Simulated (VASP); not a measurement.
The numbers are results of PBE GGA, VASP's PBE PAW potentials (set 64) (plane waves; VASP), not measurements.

VASP input:

**INCAR**
```
NELMIN = 4
ISIF = 2
ENCUT = 450   # plane-wave cut-off (eV)
SIGMA = 0.1
EDIFF = 1E-5   # SCF stop (eV)
NSW = 120   # most ionic steps
LREAL = .False.   # projection in real space or not
EDIFFG = -0.03   # ionic stop
ALGO = Normal   # blocked Davidson
NELM = 100
LDIPOL = .True.
GGA = PE
LCHARG = .False.
IDIPOL = 3
PREC = Normal
ISMEAR = 1   # Methfessel-Paxton
LASPH = .True.   # aspherical one-centre terms
LWAVE = .True.
LMAXMIX = 4   # l cut-off of mixed one-centre charges
IBRION = 2   # conjugate gradients
SYSTEM = VN(110) slab
DIPOL = 0.5 0.5 0.5
```

### KPOINTS
```
Automatic mesh
0
G
 9 7 1
0 0 0
```

POSCAR:
```
VN(110) slab
1
    2.9133829970    -0.0000000000    -0.0000000000
   -0.0000000000     4.1201458511     0.0000000000
    0.0000000000     0.0000000000    26.5815966658
V N
8 8
Direct
  0.0000000000   0.0000000000   0.3163813846
  0.5000000000   0.5000000000   0.3561294755
  0.0000000000   0.0000000000   0.4203308425
  0.5000000000   0.5000000000   0.4715203268
  0.0000000000   0.0000000000   0.5284796732
  0.5000000000   0.5000000000   0.5796691575
  0.0000000000   0.0000000000   0.6438705245
  0.5000000000   0.5000000000   0.6836186154
  0.5000000000   0.0000000000   0.3631739147
  0.0000000000   0.5000000000   0.3062901011
  0.5000000000   0.0000000000   0.4730573091
  0.0000000000   0.5000000000   0.4160133375
  0.5000000000   0.0000000000   0.5839866625
  0.0000000000   0.5000000000   0.5269426909
  0.5000000000   0.0000000000   0.6937098989
  0.0000000000   0.5000000000   0.6368260853
```

POTCAR, in this order: V_sv N (PBE.64 set). Program: vasp_std.

### Question
Predict the energy per atom (σ→0), band gap (on the k-mesh).

### Answer

energy per atom (σ→0): -9.483 eV/atom
band gap (on the k-mesh): none (metal, semimetal or under 0.01 eV)

File OSZICAR:
```
...
DAV:   3    -0.151725378926E+03    0.17468E-01   -0.83435E-02  4560   0.150E+00    0.333E-01
DAV:   4    -0.151725900183E+03   -0.52126E-03   -0.13025E-02  4524   0.645E-01    0.428E-01
DAV:   5    -0.151725221204E+03    0.67898E-03   -0.72897E-03  4518   0.480E-01    0.300E-01
DAV:   6    -0.151725501500E+03   -0.28030E-03   -0.47457E-03  4696   0.448E-01    0.335E-01
DAV:   7    -0.151724760357E+03    0.74114E-03   -0.34600E-03  4610   0.380E-01    0.746E-02
DAV:   8    -0.151724730699E+03    0.29658E-04   -0.33066E-04  4344   0.850E-02    0.254E-02
DAV:   9    -0.151724736917E+03   -0.62178E-05   -0.75481E-05  3464   0.411E-02
  15 F= -.15172474E+03 E0= -.15172656E+03  d E =-.107537E-02
```

The cell is a thin slab with vacuum, built from VN (rock salt, which distorts at low temperature): (110) face. The run is not spin-polarised, so no magnetic state was tried.
